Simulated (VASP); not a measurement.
Computed with PBEsol GGA, VASP's PBE PAW potentials (set 64) (plane waves; VASP).

The input files of a VASP run:

POSCAR:
```
InN
1
    0.0000000000     2.4660532400     2.4660532400
    2.4660532400     0.0000000000     2.4660532400
    2.4660532400     2.4660532400    -0.0000000000
In N
1 1
Direct
  0.0000000000   0.0000000000   0.0000000000
  0.2500000000   0.2500000000   0.2500000000
```

**INCAR**
```
# general
SYSTEM  = InN
PREC    = Accurate
ENCUT   = 620   # plane-wave cut-off (eV)
LREAL   = F   # projection in real space or not
LASPH   = T

# electronic loop
EDIFF   = 1E-6   # SCF stop (eV)
NELM    = 100   # most electronic steps
ALGO    = Normal   # blocked Davidson
LMAXMIX = 4   # l cut-off of mixed one-centre charges

# smearing
ISMEAR  = 1
SIGMA   = 0.1   # width (eV)

# functional
GGA     = PS

# ions
IBRION  = 2
NSW     = 40   # most ionic steps
ISIF    = 3   # ions, shape and volume
EDIFFG  = -0.02
PSTRESS = 50   # kbar

# output
LWAVE   = F
LCHARG  = F
```

File KPOINTS:
```
Automatic mesh
0
Gamma
13 13 13
0 0 0
```

POTCAR, in this order: In_d N (PBE.64 set). Program: vasp_std.

Unless said otherwise, spin-orbit coupling is left out, though it shifts the bands of the heavy elements here.

**Question.** Estimate the energy per atom (σ→0, without the PV term) and the band gap (on the k-mesh).

**Answer.** 
```yaml
energy per atom (σ→0): -5.772 eV/atom
band gap (on the k-mesh): none (metal, semimetal or under 0.01 eV)
```

File OSZICAR:
```
...
DAV:   7    -0.115684367624E+02    0.17627E-01   -0.53220E-01  2189   0.883E+00    0.219E+00
DAV:   8    -0.115477418256E+02    0.20695E-01   -0.80466E-02  2654   0.288E+00    0.594E-01
DAV:   9    -0.115432669391E+02    0.44749E-02   -0.73241E-03  3506   0.191E+00    0.192E-01
DAV:  10    -0.115434635955E+02   -0.19666E-03   -0.98242E-04  2334   0.337E-01    0.660E-02
DAV:  11    -0.115434663855E+02   -0.27900E-05   -0.31240E-05  3239   0.814E-02    0.166E-02
DAV:  12    -0.115434658205E+02    0.56503E-06   -0.16753E-05  2599   0.410E-02    0.916E-03
DAV:  13    -0.115434651863E+02    0.63418E-06   -0.17589E-06  1622   0.279E-02
   1 F= -.10607420E+02 E0= -.10607450E+02  d E =-.106074E+02
```

F and E0 in the last line of OSZICAR include the PV term of the external pressure; the energy per atom above doesn't.

The structure was generated: InN was put into the zinc blende type (F-43m), which need not be its known phase. It was relaxed first under an external pressure of 5 GPa.
